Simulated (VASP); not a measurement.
# Sr3Ti2SnO9 (P4/mmm) in VASP: single point with LDA

Aim: the single point of Sr3Ti2SnO9 with LDA.

Everything below comes from runs of VASP 6.6.1. Logs are shortened: lines on timing, memory, paths and dates and some standing lists are left out, and cuts for length are marked.

**1. The cell of the first run**

It takes space group P4/mmm (No. 123, tetragonal). The conventional cell has a = 3.915 Å, b = 3.915 Å, c = 11.712 Å, α = 90.00°, β = 90.00°, γ = 90.00°. Within 3.6 Å of Sr (site symmetry 4mm) lie 12 O at 2.72 to 2.84 Å and 4 Ti at 3.35 Å and 4 Sn at 3.45 Å. Within 3.6 Å of Sr (site symmetry 4/mmm) lie 12 O at 2.73 to 2.77 Å and 8 Ti at 3.36 Å. O (site symmetry 4mm) has 1 Ti at 1.90 Å and 1 Sn at 2.04 Å within 2.5 Å. O (site symmetry mmm) has 2 Sn at 1.96 Å within 2.6 Å. Within 2.6 Å of O (site symmetry 2mm) lie 2 Ti at 1.96 Å. Within 2.5 Å of O (site symmetry 4/mmm) lie 2 Ti at 1.91 Å. Within 2.6 Å of Sn (site symmetry 4/mmm) lie 6 O at 1.96 to 2.04 Å. Within 2.5 Å of Ti (site symmetry 4mm) lie 6 O at 1.90 to 1.96 Å.

**2. Single point, LDA**

File INCAR:

```
ALGO = Normal
EDIFF = 1E-7
ENCUT = 520
ISIF = 2
ISMEAR = -1
LASPH = True
LCHARG = True
LELF = True
LREAL = Auto
LVHAR = True
LWAVE = False
NBANDS = 74
NELM = 60
PREC = Accurate
SIGMA = 0.02
```

File KPOINTS:

```
k-points
0
Gamma
  6 6 2
```

File POSCAR:

```
Sr3Ti2SnO9
1.0
    3.9154773277      0.0000000000      0.0000000000
    0.0000000000      3.9154773277      0.0000000000
    0.0000000000      0.0000000000     11.7117742366
Sr O Sn Ti
3 9 1 2
Direct
    0.0000000000      0.0000000000      0.0801084740
    0.0000000000      0.0000000000      0.4313458512
    0.0000000000      0.0000000000      0.7557271626
    0.5000000000      0.5000000000      0.0813524884
    0.5000000000      0.0000000000      0.2557271626
    0.0000000000      0.5000000000      0.2557271626
    0.5000000000      0.5000000000      0.4301018368
    0.5000000000      0.0000000000      0.5931124159
    0.0000000000      0.5000000000      0.5931124159
    0.5000000000      0.5000000000      0.7557271626
    0.5000000000      0.0000000000      0.9183419093
    0.0000000000      0.5000000000      0.9183419093
    0.5000000000      0.5000000000      0.2557271626
    0.5000000000      0.5000000000      0.5924341224
    0.5000000000      0.5000000000      0.9190202029
```

Potentials or basis: VASP PAW LDA potentials, release 64 (Sr_sv, O, Sn_d, Ti_sv).

Command:

```bash
cat potpaw_LDA.64/Sr_sv/POTCAR potpaw_LDA.64/O/POTCAR potpaw_LDA.64/Sn_d/POTCAR potpaw_LDA.64/Ti_sv/POTCAR > POTCAR
mpirun -np 1 vasp_std > vasp.out
```

OUTCAR:

```text
EDIFF = 1E-7
   ENCUT = 520
   ISIF = 2
   ISMEAR = -1
   LASPH = True
   LREAL = Auto
   NELM = 60
   PREC = Accurate

 ion  position               nearest neighbor table
   1  0.000  0.000  0.080-  11 2.72  12 2.72  12 2.72  11 2.72   4 2.77   4 2.77   4 2.77   4 2.77
                             5 2.84   5 2.84   6 2.84   6 2.84  15 3.35  15 3.35  15 3.35  15 3.35
   2  0.000  0.000  0.431-   8 2.72   9 2.72   9 2.72   8 2.72   7 2.77   7 2.77   7 2.77   7 2.77
                             5 2.84   6 2.84   6 2.84   5 2.84  14 3.35  14 3.35  14 3.35  14 3.35
   3  0.000  0.000  0.756-  11 2.73  12 2.73  12 2.73  11 2.73   9 2.73   8 2.73   8 2.73   9 2.73
                            10 2.77  10 2.77  10 2.77  10 2.77  14 3.36  14 3.36  14 3.36  14 3.36
   4  0.500  0.500  0.081-  15 1.90  13 2.04   1 2.77   1 2.77   1 2.77   1 2.77
   5  0.500  0.000  0.256-  13 1.96  13 1.96   2 2.84   2 2.84   1 2.84   1 2.84
   6  0.000  0.500  0.256-  13 1.96  13 1.96   2 2.84   2 2.84   1 2.84   1 2.84
   7  0.500  0.500  0.430-  14 1.90  13 2.04   2 2.77   2 2.77   2 2.77   2 2.77
   8  0.500  0.000  0.593-  14 1.96  14 1.96   2 2.72   2 2.72   3 2.73   3 2.73
   9  0.000  0.500  0.593-  14 1.96  14 1.96   2 2.72   2 2.72   3 2.73   3 2.73
  10  0.500  0.500  0.756-  14 1.91  15 1.91   3 2.77   3 2.77   3 2.77   3 2.77
  11  0.500  0.000  0.918-  15 1.96  15 1.96   1 2.72   1 2.72   3 2.73   3 2.73
  12  0.000  0.500  0.918-  15 1.96  15 1.96   1 2.72   1 2.72   3 2.73   3 2.73
  13  0.500  0.500  0.256-   5 1.96   6 1.96   5 1.96   6 1.96   7 2.04   4 2.04   2 3.45   2 3.45
                             2 3.45   2 3.45   1 3.45   1 3.45   1 3.45   1 3.45
  14  0.500  0.500  0.592-   7 1.90  10 1.91   9 1.96   8 1.96   8 1.96   9 1.96   2 3.35   2 3.35
                             2 3.35   2 3.35   3 3.36   3 3.36   3 3.36   3 3.36
  15  0.500  0.500  0.919-   4 1.90  10 1.91  11 1.96  12 1.96  11 1.96  12 1.96   1 3.35   1 3.35
                             1 3.35   1 3.35   3 3.36   3 3.36   3 3.36   3 3.36

  LATTYP: Found a simple tetragonal cell.
 ALAT       =     3.9154773277
 C/A-ratio  =     2.9911485258

  Lattice vectors:

 A1 = (   3.9154773277,   0.0000000000,   0.0000000000)
 A2 = (   0.0000000000,   3.9154773277,   0.0000000000)
 A3 = (   0.0000000000,   0.0000000000,  11.7117742366)

Analysis of symmetry for initial positions (statically):
=====================================================================
 Subroutine PRICEL returns:
 Original cell was already a primitive cell.

 Routine SETGRP: Setting up the symmetry group for a
 simple tetragonal supercell.

 Subroutine GETGRP returns: Found 16 space group operations
 (whereof  8 operations were pure point group operations)
 out of a pool of 16 trial point group operations.

The static configuration has the point symmetry C_4v.
 The point group associated with its full space group is D_4h.

Analysis of symmetry for dynamics (positions and initial velocities):
=====================================================================
 Subroutine PRICEL returns:
 Original cell was already a primitive cell.

 Routine SETGRP: Setting up the symmetry group for a
 simple tetragonal supercell.

 Subroutine GETGRP returns: Found 16 space group operations
 (whereof  8 operations were pure point group operations)
 out of a pool of 16 trial point group operations.

The dynamic configuration has the point symmetry C_4v.
 The point group associated with its full space group is D_4h.

 Subroutine INISYM returns: Found 16 space group operations
 (whereof  8 operations are pure point group operations),
 and found     1 'primitive' translations

----------------------------------------------------------------------------------------

                                     Primitive cell

  volume of cell :     179.5528

  direct lattice vectors                    reciprocal lattice vectors
     3.915477328  0.000000000  0.000000000     0.255396703  0.000000000  0.000000000
     0.000000000  3.915477328  0.000000000     0.000000000  0.255396703  0.000000000
     0.000000000  0.000000000 11.711774237     0.000000000  0.000000000  0.085384160

  length of vectors
     3.915477328  3.915477328 11.711774237     0.255396703  0.255396703  0.085384160

  position of ions in fractional coordinates (direct lattice)
     0.000000000  0.000000000  0.080108474
     0.000000000  0.000000000  0.431345851
     0.000000000  0.000000000  0.755727163
     0.500000000  0.500000000  0.081352488
     0.500000000  0.000000000  0.255727163
     0.000000000  0.500000000  0.255727163
     0.500000000  0.500000000  0.430101837
     0.500000000  0.000000000  0.593112416
     0.000000000  0.500000000  0.593112416
     0.500000000  0.500000000  0.755727163
     0.500000000  0.000000000  0.918341909
     0.000000000  0.500000000  0.918341909
     0.500000000  0.500000000  0.255727163
     0.500000000  0.500000000  0.592434122
     0.500000000  0.500000000  0.919020203

  ion indices of the primitive-cell ions
   primitive index   ion index
                 1           1
                 2           2
                 3           3
                 4           4
                 5           5
                 6           6
                 7           7
                 8           8
                 9           9
                10          10
                11          11
                12          12
                13          13
                14          14
                15          15

----------------------------------------------------------------------------------------

 KPOINTS: k-points

Automatic generation of k-mesh.
 Grid dimensions read from file:
 generate k-points for:    6    6    2

 Generating k-lattice:

  Cartesian coordinates                     Fractional coordinates (reciprocal lattice)
     0.042566117  0.000000000  0.000000000     0.166666667  0.000000000  0.000000000
     0.000000000  0.042566117  0.000000000     0.000000000  0.166666667  0.000000000
     0.000000000  0.000000000  0.042692080     0.000000000  0.000000000  0.500000000

  Length of vectors
     0.042566117  0.042566117  0.042692080

  Shift w.r.t. Gamma in fractional coordinates (k-lattice)
     0.000000000  0.000000000  0.000000000

 Subroutine IBZKPT returns following result:
 ===========================================

 Found     20 irreducible k-points:

 Following reciprocal coordinates:
            Coordinates               Weight
  0.000000  0.000000  0.000000      1.000000
  0.166667  0.000000  0.000000      4.000000
  0.333333  0.000000  0.000000      4.000000
  0.500000  0.000000  0.000000      2.000000
  0.166667  0.166667  0.000000      4.000000
  0.333333  0.166667  0.000000      8.000000
[... 12 lines left out ...]
  0.500000  0.333333  0.500000      4.000000
  0.500000  0.500000  0.500000      1.000000
   k-points           NKPTS =     20   k-points in BZ     NKDIM =     20   number of bands    NBANDS=     74
   number of dos      NEDOS =    301   number of ions     NIONS =     15
   total plane-waves  NPLWV =  81000
   dimension x,y,z NGX =    30 NGY =   30 NGZ =   90
   dimension x,y,z NGXF=    60 NGYF=   60 NGZF=  180
   ions per type =               3   9   1   2
   NGX,Y,Z   is equivalent  to a cutoff of  12.74, 12.74, 12.78 a.u.
   NGXF,Y,Z  is equivalent  to a cutoff of  25.48, 25.48, 25.55 a.u.
 SYSTEM =  unknown system
   PREC   = accura    normal or accurate (medium, high low for compatibility)
   ISTART =      0    job   : 0-new  1-cont  2-samecut
   ICHARG =      2    charge: 1-file 2-atom 10-const
   ISPIN  =      1    spin polarized calculation?
   LNONCOLLINEAR =      F non collinear calculations
   LSORBIT =      F    spin-orbit coupling
   LASPH  =      T    aspherical Exc in radial PAW
   ENCUT  =  520.0 eV  38.22 Ry    6.18 a.u.   7.28  7.28 21.78*2*pi/ulx,y,z
   NELM   =     60;   NELMIN=  2; NELMDL= -5     # of ELM steps
   EDIFF  = 0.1E-06   stopping-criterion for ELM
   LREAL  =      T    real-space projection
   EDIFFG = 0.1E-05   stopping-criterion for IOM
   NSW    =      0    number of steps for IOM
   IBRION =     -1    ionic relax: 0-MD 1-quasi-New 2-CG
   NFREE  =      0    steps in history (QN), initial steepest desc. (CG)
   ISIF   =      2    stress and relaxation
   ISYM   =      2    0-nonsym 1-usesym 2-fastsym
   POTIM  = 0.5000    time-step for ionic-motion
   TEBEG  =    0.0;   TEEND  =   0.0 temperature during run
   PSTRESS=    0.0 pullay stress
   NELECT =     122.0000    total number of electrons
   NUPDOWN=      -1.0000    fix difference up-down
   EMIN   =  10.00;   EMAX   =-10.00  energy-range for DOS
   EFERMI =   0.00;   METHOD = LEGACY
   ISMEAR =    -1;   SIGMA  =   0.02  broadening in eV -4-tet -1-fermi 0-gaus
   EFERMI_NEDOS =   21; number of points for ismear=-14 and -15
   IALGO  =     38    algorithm
   IMIX   =      4    mixing-type and parameters
     AMIX     =   0.40;   BMIX     =  1.00
     AMIX_MAG =   1.60;   BMIX_MAG =  1.00
  volume/ion in A,a.u.               =      11.97        80.78
  Fermi-wavevector in a.u.,A,eV,Ry     =   1.439232  2.719754 28.182946  2.071388
  Thomas-Fermi vector in A             =   2.558110
   LORBIT       =      0    0 simple, 1 ext, 2 COOP (PROOUT), +10 PAW based schemes
   GGA     = CA    functional components
   LHFCALC =     F    Hartree Fock is set to
   AEXX    =    0.0000 exact exchange contribution
   IVDW    =     0    specifies the selected vdW correction
   LEPSILON=     F    determine dielectric tensor
   LRPA    =     F    only Hartree local field effects (RPA)
 non-spin polarized calculation
  energy-cutoff  :      520.00
  volume of cell :      179.55
 maximum number of plane-waves:      4872
 NGX is ok and might be reduce to    30
   NGX = 15   NGY = 15   NGZ = 43

 number of electron     121.9999996 magnetization

 Free energy of the ion-electron system (eV)
  ---------------------------------------------------
  ext. energy  EPLUGINS =         0.00000000
  ---------------------------------------------------
  free energy    TOTEN  =      -123.29739105 eV

  energy without entropy =     -123.29739105  energy(sigma->0) =     -123.29739105

 E-fermi :   4.8462     XC(G=0): -11.8608

 val. band max:        4.3455566578   @ k =   0.5000   0.5000   0.5000
 cond. band min:       6.2003778171   @ k =   0.0000   0.0000   0.0000
 fundamental gap:      1.8548211593
 Fermi energy:         4.8462455932

 k-point     1 :       0.0000    0.0000    0.0000
  band No.  band energies     occupation
      1     -51.2470      2.00000
      2     -51.2459      2.00000
      3     -28.2443      2.00000
      4     -28.2340      2.00000
      5     -28.0740      2.00000
      6     -27.9438      2.00000
[... 65 lines left out ...]
     72       9.5287      0.00000
     73       9.9363      0.00000

 k-point     2 :       0.1667    0.0000    0.0000
  band No.  band energies     occupation
      1     -51.2466      2.00000
      2     -51.2455      2.00000
      3     -28.2373      2.00000
      4     -28.2286      2.00000
      5     -28.0713      2.00000
      6     -27.9482      2.00000
[... 1360 lines left out ...]
 k-point    20 :       0.5000    0.5000    0.5000
  band No.  band energies     occupation
      1     -51.2438      2.00000
      2     -51.2427      2.00000
      3     -28.1828      2.00000
      4     -28.1778      2.00000
      5     -28.0007      2.00000
      6     -27.9703      2.00000
[... 65 lines left out ...]
     72      11.5311      0.00000
     73      12.0050      0.00000
 [bands above 73 left out]

------------------------ aborting loop because EDIFF is reached ----------------------------------------

  FORCE on cell =-STRESS in cart. coord.  units (eV):
  Direction    XX          YY          ZZ          XY          YZ          ZX
  --------------------------------------------------------------------------------------
  -------------------------------------------------------------------------------------
  Total        1.2079938      1.2079938      1.1960578      0.0000000      0.0000000      0.0000000
  in kB       10.7791169     10.7791169     10.6726102      0.0000000      0.0000000      0.0000000
  external PRESSURE =      10.7436147 kB  Pullay stress =       0.0000000 kB

 VOLUME and BASIS-vectors are now :
 -----------------------------------------------------------------------------
  energy-cutoff  :      520.00
  volume of cell :      179.55
      direct lattice vectors                 reciprocal lattice vectors
     3.915477328  0.000000000  0.000000000     0.255396703  0.000000000  0.000000000
     0.000000000  3.915477328  0.000000000     0.000000000  0.255396703  0.000000000
     0.000000000  0.000000000 11.711774237     0.000000000  0.000000000  0.085384160

 POSITION                                       TOTAL-FORCE (eV/Angst)
 -----------------------------------------------------------------------------------
      0.00000      0.00000      0.93821         0.000000     -0.000000      0.005178
      0.00000      0.00000      5.05183        -0.000000     -0.000000     -0.005178
      0.00000      0.00000      8.85091         0.000000     -0.000000     -0.000000
      1.95774      1.95774      0.95278         0.000000      0.000000     -0.018614
      1.95774      0.00000      2.99502         0.000000     -0.000000     -0.000000
      0.00000      1.95774      2.99502        -0.000000     -0.000000     -0.000000
      1.95774      1.95774      5.03726         0.000000     -0.000000      0.018614
      1.95774      0.00000      6.94640         0.000000     -0.000000     -0.003846
      0.00000      1.95774      6.94640        -0.000000     -0.000000     -0.003846
      1.95774      1.95774      8.85091         0.000000      0.000000     -0.000000
      1.95774      0.00000     10.75541         0.000000     -0.000000      0.003846
      0.00000      1.95774     10.75541        -0.000000     -0.000000      0.003846
      1.95774      1.95774      2.99502         0.000000      0.000000     -0.000000
      1.95774      1.95774      6.93845         0.000000      0.000000     -0.008342
      1.95774      1.95774     10.76336         0.000000     -0.000000      0.008342
 -----------------------------------------------------------------------------------
    total drift:                                0.000000      0.000000     -0.000006

  FREE ENERGIE OF THE ION-ELECTRON SYSTEM (eV)
  ---------------------------------------------------
  free  energy   TOTEN  =      -123.2973910499 eV

  energy  without entropy=     -123.2973910499  energy(sigma->0) =     -123.29739105
```

Run time: 7 min. Hardware: 1 thread of AMD EPYC 7R13 (Zen 3), shared host; peak memory 0.3 GiB.

What came out:

- Free energy: -123.2974 eV
- Pressure: 1.1 GPa
- Largest force: 0.019 eV/Å
- Band gap on the k mesh: 1.85 eV (least direct gap 2.23 eV)

Forces on the atoms (eV/Å):
```
Sr   0.000  0.000  0.005
Sr   0.000  0.000 -0.005
Sr   0.000  0.000  0.000
O    0.000  0.000 -0.019
O    0.000  0.000  0.000
O    0.000  0.000  0.000
O    0.000  0.000  0.019
O    0.000  0.000 -0.004
O    0.000  0.000 -0.004
O    0.000  0.000  0.000
O    0.000  0.000  0.004
O    0.000  0.000  0.004
Sn   0.000  0.000  0.000
Ti   0.000  0.000 -0.008
Ti   0.000  0.000  0.008
```

Caveat: spin-orbit coupling is left out, which moves the levels of the heavy elements. A k mesh can miss the band edges.
